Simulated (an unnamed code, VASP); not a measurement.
# PbS: VASP beside the unnamed code

Aim: how closely do two programs agree when they are given the same cell, functional and k mesh? The cell is taken from a series of runs on this material, whose earlier steps may have relaxed, scaled, displaced or heated it; both programs get it as it stands.

Main program and level: unnamed code; plane waves, with VASP 6.6.1 beside it; HSE06.

## (1) Set-up

It takes space group I4/mmm (No. 139, tetragonal). Conventional cell: a = 4.090 Å, b = 4.090 Å, c = 5.926 Å, α = 90.00°, β = 90.00°, γ = 90.00°. Nearest to Pb lie 6 S at 2.89 to 2.96 Å. Nearest to S lie 6 Pb at 2.89 to 2.96 Å. Farther neighbours and most contacts between anions are not listed.

## (2) the unnamed code: single point, HSE06

The unnamed code runs on its PAW soft_1 files.

A single point takes one fixed geometry, so differences don't come from the geometry; what else differs is listed under the comparison.

Contents of input.yaml:

```yaml
crystal:
  lattice:
    - [4.09045238, 0.0, 0.0]
    - [0.0, 4.09045238, 0.0]
    - [0.0, 0.0, 5.9259760087]
  atoms:
    - { symbol: Pb, position: [0.0, 0.0, 0.0] }
    - { symbol: Pb, position: [0.5, 0.5, 0.5] }
    - { symbol: S, position: [1.0, 0.0, 0.5] }
    - { symbol: S, position: [0.5, 0.5, 1.0] }
kpoints:
  mp_grid: { grid: [5, 5, 3] }
scf:
  occupations: { method: fermi_dirac, width: 0.02 }
hamiltonian:
  xc: hse06
  pseudopotentials: { kind: paw, paw: { folder: soft_1 } }
basis:
  ecutwfc: 600
output:
  forces: true
  stress: true
  write_density: true
  write_potential: true
  elf: true
  volumetric_format: npy
```

Run with:

```sh
$ dft run input.yaml --threads 8 --pin off --max-ram 18432MiB --backend cpu --events-out ev --progress --plain --runs-dir out
```

Numbers of over 12 decimals in the logs are rounded to 6 here.

The log of the run:

```text
Warning: output.stress: scf.convergence.dr2_threshold = 1e-7 eV (the SCF's general default) is looser than the 4e-10 eV advised for a printed stress (1e-10 eV for each atom of the cell: 4). What an SCF threshold leaves in a stress goes as its square root, and in the free energy as the threshold itself, and one threshold admits the most on a small cell: [figures from the program's tests cut] Set scf.convergence.dr2_threshold to 4e-10 eV or tighter. The threshold is an SCF's pass mark: one that does not reach it within its budget of iterations ends unconverged, or closes short of it on a stop that the run arms, and scf.convergence.dr2_threshold's page says what that costs each kind of run
Warning: output.stress: scf.exx.energy_threshold = 1e-6 eV is looser than the 4e-8 eV advised for a stress under a hybrid functional (1e-8 eV for each atom of the cell: 4). Every SCF of the exchange loop can meet its threshold on dr2 while the loop round them stops early: no threshold on dr2 bounds what that leaves in the stress. Set scf.exx.energy_threshold to 4e-8 eV or tighter. The threshold is the loop's pass mark: a loop that does not reach it within its budget of cycles ends unconverged, and scf.exx.energy_threshold's page has the law
Engine: dft, aarch64-unknown-linux-gnu
Pseudopotentials: kind: paw
Pseudopotential: Pb, paw, valence charge 14, recommended cutoff 420 eV (normal), soft_1/Pb.paw
Pseudopotential: S, paw, valence charge 6, recommended cutoff 420 eV (normal), soft_1/S.paw
Functional definition: HSE06
  parameter a = 0.25
  parameter omega = 0.11/bohr
  exchange = pbe_x - a*pbe_x_sr(omega) + a*exact_x_sr(omega)
  correlation = pbe_c
Crystal: 4 atoms, lattice volume = 99.152 Å³
Basis set: ecut = 600 eV, 3299 PW (Γ), exchange–correlation on 72×72×96 points (8 copies of the dense FFT grid, shifted against one another)
Bands: 24, of which v1, the nominal top of the filled ones, is band 20 counted from 1 (19 counted from 0)
Symmetry: 32 space group operations
Space group: I4/mmm (ITA 139), of the structure as read, at distance tolerance 4.6e-5 Å
k-points: 12 of 75
Non-local potential: Pb, projectors of the file, l = 0: 2, l = 1: 2, l = 2: 2, l = 3: 1
Non-local potential: S, projectors of the file, l = 0: 2, l = 1: 2, l = 2: 1
PAW form: soft (Blöchl's): semilocal exchange-correlation on the pseudo side does not see the compensation charge
PAW frozen core: Pb, regenerated for the run's functional, and the local potential with it (the file was generated under x = pbe(κ = 0.804, μ = 0.219515), c = pbe(β = 0.066725))
PAW frozen core: S, regenerated for the run's functional, and the local potential with it (the file was generated under x = pbe(κ = 0.804, μ = 0.219515), c = pbe(β = 0.066725))
PAW one-centre angular grid: Pb, 590 points (default); XC on 64 Gauss nodes
PAW one-centre angular grid: S, 110 points (default); XC on 64 Gauss nodes
Initial density: superposition of atomic densities (chi_scale 0.1, normalization cell, long waves kept (reshape's long-wave potential 0.00 eV rms))
Initial wavefunctions: pseudopotential atomic-orbital guess
Functional: x = pbe(κ = 0.804, μ = 0.219515), c = pbe(β = 0.066725), warm-up for x = pbe(κ = 0.804, μ = 0.219515) + 0.25 (exact − pbe) at short range (hse, ω = 0.207870 Å⁻¹), c = pbe(β = 0.066725); HSE06 as pw.x's `hse` composes it (authors' and Libxc's form: `xc: wpbeh`)
SCF iter   1: F=—  HF=-25624.314032 eV  |F-HF|=—  |Δ(HF+E_count)|=         —  Δρ=3.02e-2  dr2=1.93e0  ethr=1.00e-1  ⟨swp⟩=4.9  Hψ=811  notcnv=0
preconditioner: auto → none  [insulator: Δε(μ)=1.737 eV  Ē_g=14.263 eV  σ=0.020 eV  W_gap=1.00  n_scr=20 (ndim 8)  ℏωp=23.6 eV  f_vac=0.000  D(μ)=0.00/eV (n_scr^D=0)]
iter 2 solved again at ethr=4.30e-4 eV; its pass at ethr=4.84e-3 eV (dr2=1.72e-1 eV) is discarded
SCF iter   2: F=—  HF=-25623.899541 eV  |F-HF|=—  |Δ(HF+E_count)|=   4.14e-1  Δρ=1.09e-2  dr2=1.66e-1  ethr=4.30e-4  ⟨swp⟩=4.7  Hψ=1369  notcnv=0  defer=8
SCF iter   3: F=—  HF=-25623.878284 eV  |F-HF|=—  |Δ(HF+E_count)|=   2.13e-2  Δρ=2.88e-3  dr2=5.91e-3  ethr=4.16e-4  ⟨swp⟩=4.8  Hψ=699  notcnv=0  defer=7
SCF iter   4: F=-25623.880161 eV  HF=-25623.880198 eV  |F-HF|=3.72e-5  |Δ(HF+E_count)|=   1.91e-3  Δρ=2.57e-4  dr2=6.80e-5  ethr=1.48e-5  ⟨swp⟩=5.9  Hψ=822  notcnv=0  defer=14
SCF 1 stopped early in 4 iterations: F = -25623.880161 eV  dr2 = 6.80e-5
  greatest PAW one-centre occupation: 0.982 electrons in one spin orbital (limit 2), on the Pb atom at site 1 (counted from 0), in its partial waves of l = 2
Initial density: handed on by an earlier stage of this run
Initial wavefunctions: those handed on with the density
Functional: x = pbe(κ = 0.804, μ = 0.219515) + 0.25 (exact − pbe) at short range (hse, ω = 0.207870 Å⁻¹), c = pbe(β = 0.066725); HSE06 as pw.x's `hse` composes it (authors' and Libxc's form: `xc: wpbeh`)
Exchange kernel: α = 0.2500, screened, ω = 0.2079 Å⁻¹, Wigner–Seitz truncation, v(0) = 1044.3935 eV·Å³, q-mesh 5×5×3, nearest image of the exchange supercell L = 17.78 Å, pair-density grid 24×24×32, without the augmentation charges, whose exchange is taken in its separable form by FFT convolution over the k-point mesh (sized by the pseudopotential files, 36×36×48 at the most), smooth part of the exact exchange by density-matrix convolution
Frozen-core exchange: fock
SCF iter   1: F=—  HF=-25631.886794 eV  |F-HF|=—  |Δ(HF+E_count)|=         —  Δρ=5.74e-3  dr2=2.43e-2  ethr=1.70e-6  ⟨swp⟩=9.6  Hψ=1498  notcnv=0
preconditioner: auto → none  [insulator: Δε(μ)=1.861 eV  Ē_g=16.115 eV  σ=0.020 eV  W_gap=1.00  n_scr=20 (ndim 8)  ℏωp=23.6 eV  f_vac=0.000  D(μ)=0.00/eV (n_scr^D=0)]
SCF iter   2: F=—  HF=-25631.877301 eV  |F-HF|=—  |Δ(HF+E_count)|=   9.49e-3  Δρ=1.45e-3  dr2=2.54e-3  ethr=1.70e-6  ⟨swp⟩=4.0  Hψ=1035  notcnv=0
SCF iter   3: F=—  HF=-25631.887158 eV  |F-HF|=—  |Δ(HF+E_count)|=   9.86e-3  Δρ=9.05e-4  dr2=8.01e-4  ethr=1.70e-6  ⟨swp⟩=5.2  Hψ=996  notcnv=0
SCF iter   4: F=—  HF=-25631.886893 eV  |F-HF|=—  |Δ(HF+E_count)|=   2.65e-4  Δρ=1.45e-4  dr2=3.69e-5  ethr=1.70e-6  ⟨swp⟩=3.9  Hψ=604  notcnv=0
SCF iter   5: F=-25631.887077 eV  HF=-25631.887078 eV  |F-HF|=1.64e-6  |Δ(HF+E_count)|=   1.85e-4  Δρ=7.06e-5  dr2=4.30e-6  ethr=3.96e-8  ⟨swp⟩=5.1  Hψ=924  notcnv=0
SCF 2 stopped early in 5 iterations: F = -25631.887077 eV  dr2 = 4.30e-6
hybrid outer 1: dexx = +1.138e-2 eV, tail = 4.36e-5 eV
Exchange kernel: α = 0.2500, screened, ω = 0.2079 Å⁻¹, Wigner–Seitz truncation, v(0) = 1044.3935 eV·Å³, q-mesh 5×5×3, nearest image of the exchange supercell L = 17.78 Å, pair-density grid 24×24×32, without the augmentation charges, whose exchange is taken in its separable form by FFT convolution over the k-point mesh (sized by the pseudopotential files, 36×36×48 at the most), smooth part of the exact exchange by density-matrix convolution
Frozen-core exchange: fock
SCF iter   1: F=—  HF=-25631.886718 eV  |F-HF|=—  |Δ(HF+E_count)|=         —  Δρ=3.89e-5  dr2=1.15e-6  ethr=5.45e-7  ⟨swp⟩=5.2  Hψ=669  notcnv=0
preconditioner: auto → none  [insulator: Δε(μ)=1.866 eV  Ē_g=16.083 eV  σ=0.020 eV  W_gap=1.00  n_scr=20 (ndim 8)  ℏωp=23.6 eV  f_vac=0.000  D(μ)=0.00/eV (n_scr^D=0)]
SCF iter   2: F=—  HF=-25631.886720 eV  |F-HF|=—  |Δ(HF+E_count)|=   1.98e-6  Δρ=1.34e-5  dr2=1.29e-7  ethr=2.70e-9  ⟨swp⟩=5.1  Hψ=896  notcnv=0
SCF iter   3: F=—  HF=-25631.886720 eV  |F-HF|=—  |Δ(HF+E_count)|=  8.15e-10  Δρ=6.15e-6  dr2=1.80e-8  ethr=2.39e-10  ⟨swp⟩=4.2  Hψ=629  notcnv=0  defer=4
SCF iter   4: F=-25631.886720 eV  HF=-25631.886720 eV  |F-HF|=2.18e-9  |Δ(HF+E_count)|=   1.05e-7  Δρ=1.52e-6  dr2=2.53e-9  ethr=2.37e-11  ⟨swp⟩=5.3  Hψ=988  notcnv=0  defer=3
SCF 3 converged in 4 iterations: F = -25631.886720 eV  dr2 = 2.53e-9
  Residual-converged pass: ⟨swp⟩=2.9  Hψ=551  notcnv=0  max |occ|·‖R‖ = 2.4e-6 eV (tolerance 2.4e-6 eV)  dr2=2.53e-9  dr2_onsite=6.77e-10  max |Δocc| = 0.0e0
hybrid outer 2: dexx = +5.133e-7 eV, tail = 1.68e-8 eV, Δε = 2.24e-3 eV (about 6.91e-5 eV left of the loop's levels)
hybrid SCF converged: 2 outer / 9 inner (+4 warm-up), last move |dexx| = 5.13e-7 eV, tail = 1.68e-8 eV
Stability not checked: this state was not tested for a lower state beside it, because the functional holds exact exchange (a hybrid, or Hartree-Fock), whose exchange loop this test does not read (fock_operator; see scf.lower_state_search)
Free energy (F): -25631.886720 eV
Frozen-core exchange: fock
Harris-Foulkes:  -25631.886720 eV  (|F-HF|=2.18e-9)
Internal energy: -25631.886720 eV  (E = F + TS)
E sigma→0 (E₀):  -25631.886720 eV
Fermi energy:    9.612997 eV
--- Per-component energies (eV) ---
  E_band       = -139.734917
  E_kinetic    = 795.943699
  E_local      = -2302.108468  (includes V_loc(G=0)·N_el)
  E_nonlocal   = 679.669961
  E_hartree    = 872.683418
  E_xc         = -473.904832
  E_vxc        = -356.282863  (∫ρ·V_xc dr)
  E_exx        = -85.375126  (= α·E_x^exact, valence–valence)
  E_paw        = -22041.106644  (= ΣΔE_a)
  E_vpaw       = -531.571061  (= ΣTr[D̂ρ^β])
  E_aug_tail   = -0.000016  (compensation charges beyond the density's cutoff)
  E_ewald      = -3078.163533
  E_core_change = 0.474821  (= ΣΔE_core)
  E_smearing   = -0.000000  (= −TS)
  E_closure    = -0.000000  (closes the sum)
  Σ components = -25631.886720   (vs F -25631.886720, Δ=-3.64e-12)
--- Forces (eV/Å), atoms counted from 1 ---
  atom   1  Pb    -0.00000000    -0.00000000     0.00000000
  atom   2  Pb    -0.00000000    -0.00000000    -0.00000000
  atom   3  S      0.00000000     0.00000000     0.00000000
  atom   4  S      0.00000000    -0.00000000     0.00000000
  max |Σ_I F_I| component: 1.02e-29 eV/Å
--- Stress (GPa, compression-positive) ---
        6.135092       0.000000       0.000000
       -0.000000       6.135092       0.000000
        0.000000       0.000000       1.096379
  P = ⅓ Tr σ = 4.4555 GPa (44.555 kbar)
--- Band table (eV; the first three rows and the last of 12) ---
  k-point 0: bands = [... 16 lower, 4.8394, 6.2043, 6.2043, 6.4201, 13.3201]
  k-point 1: bands = [... 16 lower, 5.1594, 5.8419, 5.8419, 7.5889, 11.8613]
  k-point 2: bands = [... 16 lower, 5.8495, 6.1062, 6.4829, 7.2508, 13.1893]
  k-point 11: bands = [... 16 lower, 4.2257, 4.9659, 6.6681, 6.9578, 12.3595]
  guard bands above this table: 3 of the run's 24 bands. The solve was not asked for them (output.publish_guard_bands: true or output.eigenvalues: true publishes all)
```

Together with a second run for the bands (not shown), it took 5 min on 8 threads of Arm Neoverse V2, shared host.

The run ends at a pressure of 4.46 GPa.

(Part 1 of 2 ends here.)

[Lines on the potential files, build, host, timing and source positions are cut from VASP's logs without a mark.]

[Logs are printed without paths, hosts, clocks, repeated set-up lines and the standing remarks that a program may print on its own settings, such as how far it seeks lower states.]

[Hosts, paths, dates, database ids (printed as entryN), source tags and the programs' standing remarks are cut or masked in the printed files.]

[VASP runs that did not converge can be left out without a line of their own.]
